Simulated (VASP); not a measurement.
# Sr3Y (Fm-3m) in VASP: notebook, part 2 of 2

VASP 6.6.1. Earlier steps stand in the parts before.

### Step 3. Single point, r2SCAN

This run uses another cell than the first one, of 47.79 Å³/atom, 1.020 times its volume.

Contents of POSCAR:

```
Sr3Y
1.0
    0.0000000000      4.5721716710      4.5721716710
    4.5721716710      0.0000000000      4.5721716710
    4.5721716710      4.5721716710      0.0000000000
Y Sr
1 3
Direct
    0.0000000000      0.0000000000      0.0000000000
    0.5000000000      0.5000000000      0.5000000000
    0.2500000000      0.2500000000      0.2500000000
    0.7500000000      0.7500000000      0.7500000000
```

Contents of INCAR.step1:

```
PREC = Accurate ; ENCUT = 520
ISMEAR = -1 ; SIGMA = 0.05
LREAL = F ; LASPH = T
NELM = 60 ; NBANDS = 28
GGA = PE ; ALGO = Normal
EDIFF = 1E-4 ; LWAVE = T
LCHARG = F
```

Contents of INCAR.step2:

```
PREC = Accurate ; ENCUT = 520
EDIFF = 1E-6 ; ISMEAR = -1
SIGMA = 0.05 ; LREAL = F
LASPH = T ; NELM = 60
ALGO = Normal ; ISIF = 2
LWAVE = F ; LCHARG = T
METAGGA = R2SCAN ; LMIXTAU = T
LELF = T ; LVHAR = T
NBANDS = 28 ; ISTART = 1
```

Contents of KPOINTS:

```
Automatic mesh
0
Gamma
  4 4 4
```

Potentials or basis: VASP PAW PBE potentials, release 64 (Y_sv, Sr_sv).

Command:

```
$ cat potpaw_PBE.64/Y_sv/POTCAR potpaw_PBE.64/Sr_sv/POTCAR > POTCAR
$ cp INCAR.step1 INCAR
$ mpirun -np 1 vasp_std > vasp.out
$ cp INCAR.step2 INCAR
$ mpirun -np 1 vasp_std > vasp.out
```

OUTCAR:

```text
PREC = Accurate
   ENCUT = 520
   EDIFF = 1E-6
   ISMEAR = -1
   LREAL = F
   LASPH = T
   NELM = 60
   ISIF = 2
   METAGGA = R2SCAN
   ISTART = 1

 ion  position               nearest neighbor table
   1  0.000  0.000  0.000-   3 3.96   4 3.96   4 3.96   4 3.96   4 3.96   3 3.96   3 3.96   3 3.96
                             2 4.57   2 4.57   2 4.57   2 4.57   2 4.57   2 4.57
   2  0.500  0.500  0.500-   3 3.96   4 3.96   3 3.96   3 3.96   3 3.96   4 3.96   4 3.96   4 3.96
                             1 4.57   1 4.57   1 4.57   1 4.57   1 4.57   1 4.57
   3  0.250  0.250  0.250-   1 3.96   2 3.96   1 3.96   1 3.96   1 3.96   2 3.96   2 3.96   2 3.96
                             4 4.57   4 4.57   4 4.57   4 4.57   4 4.57   4 4.57
   4  0.750  0.750  0.750-   1 3.96   2 3.96   2 3.96   2 3.96   2 3.96   1 3.96   1 3.96   1 3.96
                             3 4.57   3 4.57   3 4.57   3 4.57   3 4.57   3 4.57

  LATTYP: Found a face centered cubic cell.
 ALAT       =     9.1443433420

  Lattice vectors:

 A1 = (   0.0000000000,   4.5721716710,   4.5721716710)
 A2 = (   4.5721716710,   0.0000000000,   4.5721716710)
 A3 = (   4.5721716710,   4.5721716710,   0.0000000000)

Analysis of symmetry for initial positions (statically):
=====================================================================
 Subroutine PRICEL returns:
 Original cell was already a primitive cell.

 Routine SETGRP: Setting up the symmetry group for a
 face centered cubic supercell.

 Subroutine GETGRP returns: Found 48 space group operations
 (whereof 48 operations were pure point group operations)
 out of a pool of 48 trial point group operations.

The static configuration has the point symmetry O_h .

Analysis of symmetry for dynamics (positions and initial velocities):
=====================================================================
 Subroutine PRICEL returns:
 Original cell was already a primitive cell.

 Routine SETGRP: Setting up the symmetry group for a
 face centered cubic supercell.

 Subroutine GETGRP returns: Found 48 space group operations
 (whereof 48 operations were pure point group operations)
[... 110 lines left out ...]
  volume/ion in A,a.u.               =      47.79       322.50
  Fermi-wavevector in a.u.,A,eV,Ry     =   0.979949  1.851836 13.065682  0.960301
  Thomas-Fermi vector in A             =   2.110842
   LORBIT       =      0    0 simple, 1 ext, 2 COOP (PROOUT), +10 PAW based schemes
   METAGGA = R2SCAN    functional components
   LHFCALC =     F    Hartree Fock is set to
   AEXX    =    0.0000 exact exchange contribution
   IVDW    =     0    specifies the selected vdW correction
   LEPSILON=     F    determine dielectric tensor
   LRPA    =     F    only Hartree local field effects (RPA)
 non-spin polarized calculation
  energy-cutoff  :      520.00
  volume of cell :      191.16
 maximum number of plane-waves:      5168
   NGX = 25   NGY = 25   NGZ = 25

 number of electron      41.0000000 magnetization

 Free energy of the ion-electron system (eV)
  ---------------------------------------------------
  ext. energy  EPLUGINS =         0.00000000
  ---------------------------------------------------
  free energy    TOTEN  =       -64.77503327 eV

  energy without entropy =      -64.71446688  energy(sigma->0) =      -64.74475007

 E-fermi :   1.9979     XC(G=0):  -8.3209

 val. band max:        1.8364759342   @ k =   0.5000   0.0000   0.0000
 cond. band min:       2.0252408020   @ k =   0.5000   0.0000   0.0000
 fundamental gap:      0.1887648677
 Fermi energy:         1.9979467095

 k-point     1 :       0.0000    0.0000    0.0000
  band No.  band energies     occupation
      1     -43.5065      2.00000
      2     -35.7618      2.00000
      3     -35.5942      2.00000
      4     -35.5900      2.00000
      5     -22.7810      2.00000
      6     -22.7809      2.00000
[... 237 lines left out ...]
     27       3.6382      0.00000
     28       4.0200      0.00000

------------------------ aborting loop because EDIFF is reached ----------------------------------------

  FORCE on cell =-STRESS in cart. coord.  units (eV):
  Direction    XX          YY          ZZ          XY          YZ          ZX
  --------------------------------------------------------------------------------------
  -------------------------------------------------------------------------------------
  Total       -0.3265219     -0.3265219     -0.3265219      0.0000000      0.0000000      0.0000000
  in kB       -2.7366883     -2.7366883     -2.7366883      0.0000000      0.0000000      0.0000000
  external PRESSURE =      -2.7366883 kB  Pullay stress =       0.0000000 kB

 VOLUME and BASIS-vectors are now :
 -----------------------------------------------------------------------------
  energy-cutoff  :      520.00
  volume of cell :      191.16
      direct lattice vectors                 reciprocal lattice vectors
     0.000000000  4.572171671  4.572171671    -0.109357224  0.109357224  0.109357224
     4.572171671  0.000000000  4.572171671     0.109357224 -0.109357224  0.109357224
     4.572171671  4.572171671  0.000000000     0.109357224  0.109357224 -0.109357224

 POSITION                                       TOTAL-FORCE (eV/Angst)
 -----------------------------------------------------------------------------------
      0.00000      0.00000      0.00000        -0.000000      0.000000      0.000000
      4.57217      4.57217      4.57217        -0.000000      0.000000      0.000000
      2.28609      2.28609      2.28609         0.000000      0.000000      0.000000
      6.85826      6.85826      6.85826         0.000000     -0.000000     -0.000000
 -----------------------------------------------------------------------------------
    total drift:                               -0.000000     -0.000000     -0.000000

  FREE ENERGIE OF THE ION-ELECTRON SYSTEM (eV)
  ---------------------------------------------------
  free  energy   TOTEN  =       -64.7750332677 eV

  energy  without entropy=      -64.7144668809  energy(sigma->0) =      -64.74475007
```

OUTCAR.step1:

```text
PREC = Accurate
   ENCUT = 520
   ISMEAR = -1
   LREAL = F
   LASPH = T
[... 459 lines left out ...]
      0.00000      0.00000      0.00000        -0.000000     -0.000000     -0.000000
      4.57217      4.57217      4.57217        -0.000000      0.000000     -0.000000
      2.28609      2.28609      2.28609        -0.000000     -0.000000     -0.000000
      6.85826      6.85826      6.85826         0.000000      0.000000      0.000000
 -----------------------------------------------------------------------------------
    total drift:                               -0.000000     -0.000000     -0.000000

  FREE ENERGIE OF THE ION-ELECTRON SYSTEM (eV)
  ---------------------------------------------------
  free  energy   TOTEN  =       -10.5803279484 eV

  energy  without entropy=      -10.5225559843  energy(sigma->0) =      -10.55144197
```

It took 3.4 min on 1 thread of Intel Xeon Platinum 8259CL at 2.50GHz (Skylake/Cascade Lake), shared host; peak memory 0.38 GiB.

Results:

```yaml
Free_energy: -64.7750 eV
Pressure: -0.3 GPa
```

Caveat: the PAW data sets were made with another functional, which shifts forces and pressure a little.
